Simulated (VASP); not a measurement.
VASP ran on this input.

INCAR:
```
SYSTEM = ZrN
PREC = Accurate
ENCUT = 520
EDIFF = 1E-6
NELM = 100
ALGO = Normal
LREAL = .FALSE.
LASPH = .TRUE.
ISMEAR = 0
SIGMA = 0.001
GGA = PE
LMAXMIX = 4
LWAVE = .FALSE.
LCHARG = .FALSE.
ISIF = 2
```

KPOINTS:
```
Automatic mesh
0
Gamma
3 3 3
0 0 0
```

File POSCAR:
```
ZrN
1
    0.0000000000     2.3358000000     2.3358000000
    2.3358000000     0.0000000000     2.3358000000
    2.3358000000     2.3358000000     0.0000000000
Zr N
1 1
Direct
  0.0000000000   0.0000000000   0.0000000000
  0.5000000000   0.5000000000   0.5000000000
```

POTCAR, in this order: Zr_sv N (PBE.64 set). Program: vasp_std.

Does this input run properly? What does VASP do?

There is a fault: a metal was run with a tiny SIGMA on a coarse mesh. The run ends without an error. Against the sound run, the energy per atom (σ→0) goes up by 0.091 eV/atom; the pressure rises by 1.75 GPa.

standard output:
```
 POSCAR found type information on POSCAR ZrN
 POSCAR found :  2 types and       2 ions
 Reading from existing POTCAR
 Reading from existing POTCAR
 LDA part: xc-table for (Slater+PW92), standard interpolation
 POSCAR, INCAR and KPOINTS ok, starting setup
 WAVECAR not read
 entering main loop
       N       E                     dE             d eps       ncg     rms          rms(c)
DAV:   1     0.109644345863E+03    0.10964E+03   -0.99983E+03   104   0.142E+03
DAV:   2    -0.179509349565E+02   -0.12760E+03   -0.12272E+03   104   0.349E+02
DAV:   3    -0.233641935377E+02   -0.54133E+01   -0.53508E+01   136   0.687E+01
DAV:   4    -0.236157791720E+02   -0.25159E+00   -0.23901E+00   132   0.128E+01
DAV:   5    -0.236224771507E+02   -0.66980E-02   -0.66970E-02   124   0.201E+00    0.197E+01
DAV:   6    -0.202909378593E+02    0.33315E+01   -0.19153E+01   108   0.323E+01    0.830E+00
DAV:   7    -0.201692374269E+02    0.12170E+00   -0.93548E-01   108   0.802E+00    0.548E+00
DAV:   8    -0.201464250023E+02    0.22812E-01   -0.19424E-01   112   0.415E+00    0.995E-01
DAV:   9    -0.201425863622E+02    0.38386E-02   -0.32537E-02   112   0.134E+00    0.446E-01
DAV:  10    -0.201424303783E+02    0.15598E-03   -0.37286E-03   112   0.661E-01    0.637E-02
DAV:  11    -0.201424229584E+02    0.74200E-05   -0.21024E-04   120   0.143E-01    0.247E-02
DAV:  12    -0.201424210206E+02    0.19378E-05   -0.18135E-05   116   0.374E-02    0.129E-02
DAV:  13    -0.201424205430E+02    0.47758E-06   -0.91798E-07    68   0.102E-02
   1 F= -.20142421E+02 E0= -.20142301E+02  d E =-.238339E-03
```

### OUTCAR
```
------------------------ aborting loop because EDIFF is reached ----------------------------------------
  FORCE on cell =-STRESS in cart. coord.  units (eV):
  Direction    XX          YY          ZZ          XY          YZ          ZX
  --------------------------------------------------------------------------------------
  Total       -1.4575450     -1.4575450     -1.4575450     -0.0000000      0.0000000      0.0000000
  in kB      -91.6211223    -91.6211223    -91.6211223     -0.0000000      0.0000000      0.0000000
  external PRESSURE =     -91.6211223 kB  Pullay stress =       0.0000000 kB
  volume of cell :       25.49
      direct lattice vectors                 reciprocal lattice vectors
     0.000000000  2.335800000  2.335800000    -0.214059423  0.214059423  0.214059423
     2.335800000  0.000000000  2.335800000     0.214059423 -0.214059423  0.214059423
     2.335800000  2.335800000  0.000000000     0.214059423  0.214059423 -0.214059423
  FREE ENERGIE OF THE ION-ELECTRON SYSTEM (eV)
  ---------------------------------------------------
  free  energy   TOTEN  =       -20.1424205430 eV

  energy  without entropy=      -20.1421822038  energy(sigma->0) =      -20.14230137
```
(Selected blocks of OUTCAR.)

To mend it, set ISMEAR = 1, set SIGMA = 0.1, correct KPOINTS.
File KPOINTS:
```
Automatic mesh
0
Gamma
10 10 10
0 0 0
```
The mended run (PBE GGA, plane waves, VASP's PBE PAW potentials (set 64)) converges, and its OSZICAR ends with
```
   1 F= -.20324297E+02 E0= -.20323995E+02  d E =-.907570E-03
```

The compound is ZrN in the rock salt structure. The cell was not relaxed at this level. The electron count is odd and the run is not spin-polarised, which forces a metal.
